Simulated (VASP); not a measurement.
Computed with PBE GGA, VASP's PBE PAW potentials (set 64) (plane waves; VASP).

VASP ran on this input.

KPOINTS:
```
K-points
0
Gamma
4 4 4
0 0 0
```

INCAR:
```
SYSTEM = ZnSe
PREC = Normal
ENCUT = 500
EDIFF = 1E-8
NELM = 1
ALGO = Exact
LREAL = .FALSE.
LASPH = .TRUE.
ISMEAR = 0
SIGMA = 0.01
GGA = PE
LWAVE = .TRUE.
LCHARG = .FALSE.
NBANDS = 240
LOPTICS = .TRUE.
```

**POSCAR**
```
ZnSe
1
    0.0000000000     2.8350000000     2.8350000000
    2.8350000000     0.0000000000     2.8350000000
    2.8350000000     2.8350000000     0.0000000000
Zn Se
1 1
Direct
  0.0000000000   0.0000000000   0.0000000000
  0.2500000000   0.2500000000   0.2500000000
```

POTCAR, in this order: Zn_sv_GW Se_GW (PBE.64 set). Program: vasp_std. Read from the step before: WAVECAR.

The resulting files:

**OSZICAR**
```
       N       E                     dE             d eps       ncg     rms          rms(c)
DIA:   1    -0.597395776059E+01   -0.59740E+01    0.00000E+00     0   0.000E+00
   1 F= -.59739578E+01 E0= -.59739578E+01  d E =0.000000E+00
 imaginary and real dielectric function
```

OUTCAR:
```


 plasma frequency squared (from intraband transitions) (eV^2)
  --------------------------------------------------------------------------------------
       0.000       0.000       0.000
       0.000       0.000       0.000
       0.000       0.000       0.000

 plasma frequency squared (from interband transitions, int dw w eps(2)(w)) (eV^2)
  --------------------------------------------------------------------------------------
     631.379       0.000      -0.000       0.000       0.000      -0.000
      -0.000      -0.000     631.379       0.000      -0.000      -0.000
       0.000       0.000      -0.000       0.000     631.379       0.000
```
(Selected blocks of OUTCAR.)

**OUTCAR**
```
 val. band max:        2.5946715095   @ k =   0.0000   0.0000   0.0000

 cond. band min:       3.8495294207   @ k =   0.0000   0.0000   0.0000



 k-point     1 :       0.0000    0.0000    0.0000
  band No.  band energies     occupation
      1    -122.6235      2.00000
      2     -76.8136      2.00000
      3     -76.8135      2.00000
      4     -76.8135      2.00000
      5     -10.6554      2.00000
      6      -3.9649      2.00000
      7      -3.9649      2.00000
      8      -3.9649      2.00000
      9      -3.5987      2.00000
     10      -3.5987      2.00000
     11       2.5947      2.00000
     12       2.5947      2.00000
     13       2.5947      2.00000
     14       3.8495      0.00000
     15       8.3730      0.00000
     16       8.3730      0.00000
     17       8.3732      0.00000
     18      12.4961      0.00000
     19      14.0227      0.00000
     20      14.0227      0.00000
     21      15.6189      0.00000
     22      15.6189      0.00000
     23      15.6189      0.00000
     24      18.4657      0.00000
     25      28.6575      0.00000
     26      28.6575      0.00000
     27      28.6575      0.00000
     28      29.6691      0.00000
     29      29.6691      0.00000
     30      29.6691      0.00000
     31      30.7234      0.00000
     32      30.7235      0.00000
     33      30.7235      0.00000
     34      31.3149      0.00000
     35      31.3149      0.00000
     36      38.3181      0.00000
     37      42.2086      0.00000
     38      42.2086      0.00000
     39      42.7419      0.00000
     40      42.7419      0.00000
     41      42.7420      0.00000
     42      43.4483      0.00000
     43      43.7486      0.00000
     44      43.7486      0.00000
     45      43.7486      0.00000
     46      44.4660      0.00000
     47      44.4660      0.00000
     48      44.4660      0.00000
     49      45.2977      0.00000
     50      45.2978      0.00000
     51      45.2978      0.00000
     52      46.7839      0.00000
...
```

This step starts from the orbitals read in and diagonalises the Hamiltonian once, to get the many empty bands; it runs no self-consistency cycle of its own.

The compound is ZnSe in the zinc blende structure. The cell was not relaxed at this level. The k-mesh is coarse (spacing up to 0.48 per Å, 2π included), so the numbers may not be converged in it.
